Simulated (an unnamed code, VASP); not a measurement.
**PtSe2 in two plane-wave programs**

Wanted: the spread between two codes on one cell, functional and k mesh. The cell is generated by rule, not measured, and may not be a known phase. The cell is taken from a series of runs on this material, whose earlier steps may have relaxed, scaled, displaced or heated it; both programs get it as it stands.

Method: plane waves, with VASP 6.6.1 beside it; LDA, in the unnamed code.

The structure was built from a prototype and need not be the compound's stable phase.

**1. The structure**

Symmetry: Pmn2_1, No. 31, orthorhombic system. The conventional cell has a = 3.963 Å, b = 11.268 Å, c = 5.634 Å, α = 90.00°, β = 90.00°, γ = 90.00°. Pt has 6 Se at 2.40 to 2.55 Å nearest. Nearest to Pt lie 6 Se at 2.41 to 2.55 Å. Nearest to Se lie 3 Pt at 2.52 to 2.55 Å. Nearest to Se lie 3 Pt at 2.41 to 2.51 Å. Nearest to Se lie 3 Pt at 2.51 to 2.55 Å. Se has 3 Pt at 2.40 to 2.50 Å nearest. Farther neighbours and most contacts between anions are not listed.

**2. VASP: single point, LDA, pair 1**

A single point takes one fixed geometry, so differences don't come from the geometry; what else differs is listed under the comparison.

Lines of VASP's logs that name or quote its potential files are left out.

The input, INCAR:

```
SYSTEM = PtSe2
PREC = Accurate
ENCUT = 500
EDIFF = 1E-06
NELM = 120
ISMEAR = 1
SIGMA = 0.2
LREAL = .FALSE.
ALGO = Normal
GGA = PW92
NBANDS = 56
LASPH = .TRUE.
LORBIT = 11
LWAVE = .FALSE.
LCHARG = .FALSE.
ISIF = 2
GGA_COMPAT = .FALSE.
KPAR = 2
```

The input, POSCAR:

```
PtSe2
1.0
    0.0000000000      0.0000000000      3.9630057640
    5.6340289577      0.0000000000      0.0000000000
    0.0000000000     11.2680579154      0.0000000000
Pt Se
4 8
Direct
    1.0000000000      0.9890696790      0.9951003225
    1.0000000000      0.0109303210      0.5048996775
    0.5000000000      0.4890696790      0.2548996775
    0.5000000000      0.5109303210      0.7451003225
    1.0000000000      0.3362425002      0.1405365243
    1.0000000000      0.2835003477      0.6693348997
    1.0000000000      0.7120579509      0.3346548275
    1.0000000000      0.6681992012      0.8554737485
    0.5000000000      0.8362425002      0.1094634757
    0.5000000000      0.7835003477      0.5806651003
    0.5000000000      0.1681992012      0.3945262515
    0.5000000000      0.2120579509      0.9153451725
```

The input, KPOINTS:

```
Automatic mesh
0
Gamma
10 6 4
0 0 0
```

The projector-augmented-wave data sets are Pt and Se (LDA family, release 64).

The run is started by

```
> mpirun -np 2 vasp_std
```

Numbers of over 12 decimals in the logs are rounded to 6 here.

The program printed:

```text
[banner, memory and clock lines left out]
running    2 mpi-ranks, on    1 nodes
 distrk:  each k-point on    1 cores,    2 groups
 distr:  one band on    1 cores,    1 groups

 POSCAR found type information on POSCAR PtSe
 POSCAR found :  2 types and      12 ions
|                                                                             |
|               ----> ADVICE to this user running VASP <----                  |
|                                                                             |
|     You enforced a specific xc type in the INCAR file but a different       |
|     [... a line on the potential file left out ...]
|     I HOPE YOU KNOW WHAT YOU ARE DOING!                                     |
|                                                                             |

 LDA part: xc-table for (Slater(with rela. corr.)+PW92), standard interpolation
 POSCAR, INCAR and KPOINTS ok, starting setup
 FFT: planning ... GRIDC
 FFT: planning ... GRID_SOFT
 FFT: planning ... GRID
 WAVECAR not read
 entering main loop
       N       E                     dE             d eps       ncg     rms          rms(c)
DAV:   1     0.503851978074E+03    0.50385E+03   -0.38925E+04  8064   0.136E+03
DAV:   2    -0.303187889372E+02   -0.53417E+03   -0.51520E+03  9488   0.261E+02
DAV:   3    -0.677726790460E+02   -0.37454E+02   -0.36144E+02  9544   0.661E+01
DAV:   4    -0.685643194742E+02   -0.79164E+00   -0.78757E+00  9304   0.103E+01
DAV:   5    -0.685815941200E+02   -0.17275E-01   -0.17266E-01  9624   0.139E+00    0.271E+01
DAV:   6    -0.661360818665E+02    0.24455E+01   -0.26398E+01  9040   0.281E+01    0.199E+01
DAV:   7    -0.648931582998E+02    0.12429E+01   -0.74615E+00  8800   0.156E+01    0.851E+00
DAV:   8    -0.649459594898E+02   -0.52801E-01   -0.26492E+00  9256   0.765E+00    0.426E+00
DAV:   9    -0.647082353309E+02    0.23772E+00   -0.11050E+00  9216   0.571E+00    0.125E+00
DAV:  10    -0.646939711546E+02    0.14264E-01   -0.96811E-02  9112   0.158E+00    0.394E-01
DAV:  11    -0.646938464186E+02    0.12474E-03   -0.64660E-03  9064   0.302E-01    0.213E-01
DAV:  12    -0.646937411895E+02    0.10523E-03   -0.40511E-04  9528   0.869E-02    0.999E-02
DAV:  13    -0.646937190542E+02    0.22135E-04   -0.21233E-04  8832   0.552E-02    0.191E-02
DAV:  14    -0.646937189971E+02    0.57112E-07   -0.25878E-05  9168   0.268E-02    0.120E-02
DAV:  15    -0.646937186561E+02    0.34096E-06   -0.19157E-06  5216   0.610E-03
   1 F= -.64693719E+02 E0= -.64693609E+02  d E =-.329549E-03
```

Hardware: 2 MPI ranks of AMD EPYC 7R43 (Zen 3), shared host.

From OUTCAR (step 2):

```text
ion  position               nearest neighbor table
   1  0.000  0.989  0.995-   8 2.40  12 2.51  12 2.51   9 2.52   9 2.52   5 2.55
   2  0.000  0.011  0.505-   6 2.41  11 2.50  11 2.50  10 2.51  10 2.51   7 2.55
   3  0.500  0.489  0.255-  11 2.40   7 2.51   7 2.51   5 2.52   5 2.52   9 2.55
   4  0.500  0.511  0.745-  10 2.41   8 2.50   8 2.50   6 2.51   6 2.51  12 2.55
   5  0.000  0.336  0.141-   3 2.52   3 2.52   1 2.55
   6  0.000  0.284  0.669-   2 2.41   4 2.51   4 2.51
   7  0.000  0.712  0.335-   3 2.51   3 2.51   2 2.55
   8  0.000  0.668  0.855-   1 2.40   4 2.50   4 2.50
   9  0.500  0.836  0.109-   1 2.52   1 2.52   3 2.55
  10  0.500  0.784  0.581-   4 2.41   2 2.51   2 2.51
  11  0.500  0.168  0.395-   3 2.40   2 2.50   2 2.50
  12  0.500  0.212  0.915-   1 2.51   1 2.51   4 2.55

  LATTYP: Found a simple orthorhombic cell.
 ALAT       =     3.9630057640
 B/A-ratio  =     1.4216555042
 C/A-ratio  =     2.8433110085

 Subroutine GETGRP returns: Found  4 space group operations
 (whereof  2 operations were pure point group operations)

The static configuration has the point symmetry C_1h.
 The point group associated with its full space group is C_2v.

 Found     72 irreducible k-points:

   k-points           NKPTS =     72   k-points in BZ     NKDIM =     72   number of bands    NBANDS=     56

   dimension x,y,z NGX =    30 NGY =   42 NGZ =   84
   dimension x,y,z NGXF=    60 NGYF=   84 NGZF=  168

   ENCUT  =  500.0 eV  36.75 Ry    6.06 a.u.   7.23 10.27 20.54*2*pi/ulx,y,z

   NELECT =      88.0000    total number of electrons

 k-points in reciprocal lattice and weights: Automatic mesh
   0.00000000  0.00000000  0.00000000       0.004
   0.10000000  0.00000000  0.00000000       0.008
   0.20000000  0.00000000  0.00000000       0.008
   0.30000000  0.00000000  0.00000000       0.008
   0.40000000  0.00000000  0.00000000       0.008
   0.50000000  0.00000000  0.00000000       0.004
   0.00000000  0.16666667  0.00000000       0.008
   0.10000000  0.16666667  0.00000000       0.017
   0.20000000  0.16666667  0.00000000       0.017
[...]
0.40000000  0.50000000  0.50000000       0.008
   0.50000000  0.50000000  0.50000000       0.004

 average (electrostatic) potential at core
       1 -69.2121       2 -69.2439       3 -69.2121       4 -69.2439       5 -59.2970
       6 -59.3565       7 -59.2607       8 -59.4046       9 -59.2970      10 -59.3565
      11 -59.4046      12 -59.2607

 E-fermi :   5.5510

 k-point     1 :       0.0000    0.0000    0.0000
  band No.  band energies     occupation
    ...
     38       4.4347      2.00000
     39       4.6410      2.00000
     40       4.7938      2.00000
     41       4.8777      2.00002
     42       4.9354      2.00012
     43       5.8584     -0.05195
     44       5.9336     -0.02094
     45       6.0096     -0.00555
     46       7.3348     -0.00000
     47       7.4687     -0.00000
    ...

 k-point     2 :       0.1000    0.0000    0.0000
  band No.  band energies     occupation
    ...
     38       4.3850      2.00000
     39       4.4647      2.00000
     40       4.7155      2.00000
     41       4.7987      2.00000
     42       5.1013      2.00662
     43       5.6752      0.14136
     44       5.7580     -0.05679
     45       5.8996     -0.03341
     46       7.1449     -0.00000
     47       7.2198     -0.00000
    ...

 k-point     3 :       0.2000    0.0000    0.0000
  band No.  band energies     occupation
    ...
     40       4.7473      2.00000
     41       4.9218      2.00008
     42       5.1259      2.01044
     43       5.3744      2.01673
     44       5.4235      1.87207
     45       5.6576      0.22437
     46       6.5253     -0.00000
     47       6.5796     -0.00000
     48       6.9730     -0.00000
     49       7.0118     -0.00000
    ...

  Total       -0.1673167      0.3440484     -3.4967584      0.0000000      0.0000000      0.0000000
  in kB       -1.0655087      2.1909743    -22.2681103      0.0000000      0.0000000      0.0000000
  external PRESSURE =      -7.0475482 kB  Pullay stress =       0.0000000 kB

  energy-cutoff  :      500.00
  volume of cell :      251.59
      direct lattice vectors                 reciprocal lattice vectors
     0.000000000  0.000000000  3.963005764     0.000000000  0.000000000  0.252333723
     5.634028958  0.000000000  0.000000000     0.177492875  0.000000000  0.000000000
     0.000000000 11.268057915  0.000000000     0.000000000  0.088746438  0.000000000

 POSITION                                       TOTAL-FORCE (eV/Angst)
 -----------------------------------------------------------------------------------
      5.57245     11.21285      0.00000         0.073777      0.107294      0.000000
      0.06158      5.68924      0.00000         0.219317      0.167854      0.000000
      2.75543      2.87222      1.98150         0.073777     -0.107294      0.000000
      2.87860      8.39583      1.98150         0.219317     -0.167854      0.000000
      1.89440      1.58357      0.00000         0.299182     -0.192618      0.000000
      1.59725      7.54210      0.00000        -0.218479      0.511319      0.000000
      4.01176      3.77091      0.00000         0.101512     -0.181588      0.000000
      3.76465      9.63953      0.00000        -0.475309      0.113990      0.000000
      4.71141      1.23344      1.98150         0.299182      0.192618      0.000000
      4.41426      6.54297      1.98150        -0.218479     -0.511319      0.000000
      0.94764      4.44554      1.98150        -0.475309     -0.113990      0.000000
      1.19474     10.31416      1.98150         0.101512      0.181588      0.000000
 -----------------------------------------------------------------------------------
    total drift:                               -0.000086     -0.000000      0.000000

  FREE ENERGIE OF THE ION-ELECTRON SYSTEM (eV)
  ---------------------------------------------------
  free  energy   TOTEN  =       -64.6937186561 eV

  energy  without entropy=      -64.6933891069  energy(sigma->0) =      -64.69360881

 total charge
# of ion       s       p       d       tot
------------------------------------------
    1        0.666   0.657   8.085   9.408
    2        0.665   0.659   8.095   9.419
    3        0.666   0.657   8.085   9.408
    4        0.665   0.659   8.095   9.419
    5        1.500   2.194   0.066   3.761
    6        1.487   2.232   0.075   3.795
    7        1.497   2.208   0.066   3.770
    8        1.486   2.233   0.079   3.797
    9        1.500   2.194   0.066   3.761
   10        1.487   2.232   0.075   3.795
   11        1.486   2.233   0.079   3.797
   12        1.497   2.208   0.066   3.770
--------------------------------------------------
tot         14.601  20.367  32.932  67.900

[... 3 further parts left out ...]
```

The run ends at a pressure of -0.70 GPa, with forces up to 0.56 eV/Å.

**3. The unnamed code: single point, LDA, pair 1**

The unnamed code runs on its default PAW (the set named soft_2) files.

The same cell, functional (in two slightly different forms), mesh and smearing now go to the unnamed code, which takes its cutoff from its data sets.

The input, input.yaml:

```yaml
crystal:
  lattice:
    - [0.0, 0.0, 3.963005764]
    - [5.6340289577, 0.0, 0.0]
    - [0.0, 11.2680579154, 0.0]
  atoms:
    - { symbol: Pt, position: [0.0, -0.010930321, -0.0048996775] }
    - { symbol: Pt, position: [0.0, 0.010930321, 0.5048996775] }
    - { symbol: Pt, position: [0.5, 0.489069679, 0.2548996775] }
    - { symbol: Pt, position: [0.5, 0.510930321, 0.7451003225] }
    - { symbol: Se, position: [0.0, 0.3362425002, 0.1405365243] }
    - { symbol: Se, position: [0.0, 0.2835003477, 0.6693348997] }
    - { symbol: Se, position: [0.0, 0.7120579509, 0.3346548275] }
    - { symbol: Se, position: [0.0, 0.6681992012, 0.8554737485] }
    - { symbol: Se, position: [0.5, 0.8362425002, 0.1094634757] }
    - { symbol: Se, position: [0.5, 0.7835003477, 0.5806651003] }
    - { symbol: Se, position: [0.5, 0.1681992012, 0.3945262515] }
    - { symbol: Se, position: [0.5, 0.2120579509, 0.9153451725] }
kpoints:
  mp_grid: { grid: [10, 6, 4] }
hamiltonian:
  xc: lda
scf:
  occupations: { method: methfessel_paxton, width: 0.2 }
output:
  forces: true
  stress: true
  eigenvalues: true
```

The run is started by

```
> dft run input.yaml --threads 8 --pin off --max-ram 14336MiB --backend cpu --events-out ev --progress --plain --runs-dir out
```

The program printed:

```text
Engine: dft, aarch64-unknown-linux-gnu
Pseudopotentials: kind: paw
Pseudopotential: Pt, paw, valence charge 18, recommended cutoff 420 eV (normal), Pt.paw
Pseudopotential: Se, paw, valence charge 16, recommended cutoff 420 eV (normal), Se.paw
Functional definition: SPW92
  exchange = slater_x
  correlation = pw_c
Crystal: 12 atoms, lattice volume = 251.590 Å³
Basis set: ecut = 420 eV, 4919 PW (Γ)
Bands: 120, of which v1, the nominal top of the filled ones, is band 100 counted from 1 (99 counted from 0)
Symmetry: 4 space group operations
Space group: Pmn21 (ITA 31), of the structure as read, at distance tolerance 6.3e-5 Å
k-points: 72 of 240 (time reversal used)
Non-local potential: Pt, projectors of the file, l = 0: 3, l = 1: 2, l = 2: 2, l = 3: 1
Non-local potential: Se, projectors of the file, l = 0: 2, l = 1: 2, l = 2: 3, l = 3: 1
PAW form: soft (Blöchl's): semilocal exchange-correlation on the pseudo side does not see the compensation charge
PAW frozen core: Pt, regenerated for the run's functional, and the local potential with it (the file was generated under x = pbe(κ = 0.804, μ = 0.219515), c = pbe(β = 0.066725))
PAW frozen core: Se, regenerated for the run's functional, and the local potential with it (the file was generated under x = pbe(κ = 0.804, μ = 0.219515), c = pbe(β = 0.066725))
PAW one-centre angular grid: Pt, 590 points (default); XC on 64 Gauss nodes
PAW one-centre angular grid: Se, 590 points (default); XC on 64 Gauss nodes
Initial density: superposition of atomic densities (neutral atoms: chi_scale 0, normalization atom), corrected by the library's trained network
Initial wavefunctions: pseudopotential atomic-orbital guess
Functional: x = slater, c = lda
SCF iter   1: F=—  HF=-92047.454053 eV  |F-HF|=—  |Δ(HF+E_count)|=         —  Δρ=6.65e-3  dr2=5.95e-2  ethr=1.77e-3  ⟨swp⟩=5.2  Hψ=29049  notcnv=0  defer=25
preconditioner: auto → LDOS  [metal: Δε(μ)=0.012 eV  Ē_g=9.975 eV  σ=0.200 eV  W_gap=0.05  n_scr=78 (ndim 8)  ℏωp=22.0 eV  f_vac=0.053  D(μ)=8.36/eV (n_scr^D=62)  β→1.0]
SCF iter   2: F=—  HF=-92047.444792 eV  |F-HF|=—  |Δ(HF+E_count)|=   9.26e-3  S|Δr|=    0.00e0  Δρ=2.36e-3  dr2=1.64e-2  ethr=2.98e-5  ⟨swp⟩=2.0  Hψ=16589  notcnv=0  defer=27
SCF iter   3: F=—  HF=-92047.438920 eV  |F-HF|=—  |Δ(HF+E_count)|=   5.87e-3  S|Δr|=    0.00e0  Δρ=5.96e-4  dr2=1.44e-3  ethr=8.18e-6  ⟨swp⟩=2.0  Hψ=13875  notcnv=0  defer=27
SCF iter   4: F=—  HF=-92047.438470 eV  |F-HF|=—  |Δ(HF+E_count)|=   4.49e-4  S|Δr|=    0.00e0  Δρ=1.99e-4  dr2=1.43e-4  ethr=7.18e-7  ⟨swp⟩=2.0  Hψ=13874  notcnv=0  defer=27
SCF iter   5: F=—  HF=-92047.438443 eV  |F-HF|=—  |Δ(HF+E_count)|=   2.77e-5  S|Δr|=    0.00e0  Δρ=7.71e-5  dr2=2.65e-5  ethr=7.15e-8  ⟨swp⟩=2.0  Hψ=14449  notcnv=0  defer=27
SCF iter   6: F=—  HF=-92047.438329 eV  |F-HF|=—  |Δ(HF+E_count)|=   1.13e-4  S|Δr|=    0.00e0  Δρ=2.51e-5  dr2=2.62e-6  ethr=1.32e-8  ⟨swp⟩=2.0  Hψ=10515  notcnv=0  defer=27
SCF iter   7: F=—  HF=-92047.438329 eV  |F-HF|=—  |Δ(HF+E_count)|=   4.62e-7  S|Δr|=    0.00e0  Δρ=6.11e-6  dr2=2.60e-7  ethr=1.31e-9  ⟨swp⟩=2.0  Hψ=10551  notcnv=0  defer=27
SCF iter   8: F=-92047.438329 eV  HF=-92047.438329 eV  |F-HF|=1.79e-8  |Δ(HF+E_count)|=   2.95e-8  S|Δr|=    0.00e0  Δρ=2.08e-6  dr2=2.07e-8  ethr=5.00e-11  ⟨swp⟩=9.0  Hψ=34349  notcnv=0
SCF 1 converged in 8 iterations: F = -92047.438329 eV  dr2 = 2.07e-8
  greatest PAW one-centre occupation: 1.000 electrons in one spin orbital (limit 2), on the Se atom at site 10 (counted from 0), in its partial waves of l = 2
SCF converged after 8 iterations
Stability not checked: this state was not tested for a lower state beside it, because cold or Methfessel-Paxton smearing, or corrected tetrahedra, fill the levels in a way that the test cannot read (fill_not_monotonic; see scf.lower_state_search)
Free energy (F): -92047.438329 eV
Harris-Foulkes:  -92047.438329 eV  (|F-HF|=1.79e-8)
Internal energy: -92047.437702 eV  (E = F + TS)
E sigma→0 (E₀):  -92047.438172 eV
Entropy (-TS):   -0.000627 eV (-0.052 meV/atom)
Fermi energy:    11.808815 eV
--- Per-component energies (eV) ---
  E_band       = -4049.712092
  E_kinetic    = 3505.900364
  E_local      = -27585.963291  (includes V_loc(G=0)·N_el)
  E_nonlocal   = -3875.729307
  E_hartree    = 12695.815552
  E_xc         = -1870.294014
  E_vxc        = -1998.926286  (∫ρ·V_xc dr)
  E_paw        = -51334.072653  (= ΣΔE_a)
  E_vpaw       = 513.382503  (= ΣTr[D̂ρ^β])
  E_aug_tail   = -0.004184  (compensation charges beyond the density's cutoff)
  E_ewald      = -23602.684546
  E_core_change = 19.594376  (= ΣΔE_core)
  E_smearing   = -0.000627  (= −TS)
  E_closure    = 0.000000  (closes the sum)
  Σ components = -92047.438329   (vs F -92047.438329, Δ=0.00e0)
--- Forces (eV/Å), atoms counted from 1 ---
  atom   1  Pt     0.06810448     0.10014886     0.00000000
  atom   2  Pt     0.22787982     0.17767598     0.00000000
  atom   3  Pt     0.06810448    -0.10014886     0.00000000
  atom   4  Pt     0.22787982    -0.17767598     0.00000000
  atom   5  Se     0.30478074    -0.18777805     0.00000000
  atom   6  Se    -0.21986292     0.51161236    -0.00000000
  atom   7  Se     0.09718227    -0.18951945     0.00000000
  atom   8  Se    -0.47807685     0.11781502    -0.00000000
  atom   9  Se     0.30478074     0.18777805     0.00000000
  atom  10  Se    -0.21986292    -0.51161236    -0.00000000
  atom  11  Se    -0.47807685    -0.11781502    -0.00000000
  atom  12  Se     0.09718227     0.18951945     0.00000000
  max |Σ_I F_I| component: 1.51e-5 eV/Å
--- Stress (GPa, compression-positive) ---
       -0.330115       0.000000       0.000000
        0.000000      -0.012908       0.000000
        0.000000       0.000000      -2.539758
  P = ⅓ Tr σ = -0.9609 GPa (-9.609 kbar)
--- Band table (eV; the first three rows and the last of 72) ---
  k-point 0: bands = [... 96 lower, 11.1336, 11.1933, 12.1143, 12.1883, 12.2619, 13.5978, 13.7250, 13.9045, ... 16 higher]
  k-point 1: bands = [... 96 lower, 11.1077, 11.3219, 11.7483, 12.1038, 12.3811, 13.4452, 13.6097, 13.9484, ... 16 higher]
  k-point 2: bands = [... 96 lower, 11.0601, 11.3227, 11.5987, 11.8749, 12.6124, 13.1329, 13.6424, 13.9252, ... 16 higher]
  k-point 71: bands = [... 96 lower, 11.2238, 11.2238, 11.3042, 11.3042, 11.8902, 11.8902, 12.0673, 12.0673, ... 16 higher]
```

Elapsed: 50 s, on 8 threads of Arm Neoverse N1, shared host; peak memory 2.2 GiB.

Reading the cycles: dr2 is the Hartree energy of the density residual (eV), the measure of convergence; HF is the Harris–Foulkes estimate of the energy, which meets the free energy F at convergence.

The run ends at a pressure of -0.96 GPa, with forces up to 0.56 eV/Å.

**4. Side by side**

Known differences besides the potentials themselves: the data sets hold 200 valence electrons in the unnamed code (on its default PAW (the set named soft_2) files) and 88 in VASP; the cutoff is 420 eV in the unnamed code and 500 eV in VASP; VASP's log shows a relativistic correction to its local exchange, the unnamed code's none. Total energies have different zeros and are not compared.

Compared:

```
      quantity  unnamed  VASP  difference
pressure (GPa)   -0.96  -0.70       -0.26
```

Forces on 9 of the 12 atoms, those with the largest forces and the largest differences (eV/Å; atoms numbered as in POSCAR):

```
atom        unnamed x, y, z           VASP x, y, z
 Pt1    0.068, 0.100, 0.000    0.074, 0.107, 0.000
 Pt2    0.228, 0.178, 0.000    0.219, 0.168, 0.000
 Pt4   0.228, -0.178, 0.000   0.219, -0.168, 0.000
 Se5   0.305, -0.188, 0.000   0.299, -0.193, 0.000
 Se6   -0.220, 0.512, 0.000   -0.218, 0.511, 0.000
 Se8   -0.478, 0.118, 0.000   -0.475, 0.114, 0.000
 Se9    0.305, 0.188, 0.000    0.299, 0.193, 0.000
Se10  -0.220, -0.512, 0.000  -0.218, -0.511, 0.000
Se11  -0.478, -0.118, 0.000  -0.475, -0.114, 0.000
```

The forces differ by 4.8 meV/Å r.m.s., which is 2.3 % of the r.m.s. force of 0.212 eV/Å (both taken over all components).

[end of part 1 of 2]

[Lines on the potential files, build, host, timing and source positions are cut from VASP's logs without a mark.]

[Logs are printed without paths, hosts, clocks, repeated set-up lines and the standing remarks that a program may print on its own settings, such as how far it seeks lower states.]

[Hosts, paths, dates, database ids (printed as entryN), source tags and the programs' standing remarks are cut or masked in the printed files.]

[VASP runs that did not converge can be left out without a line of their own.]
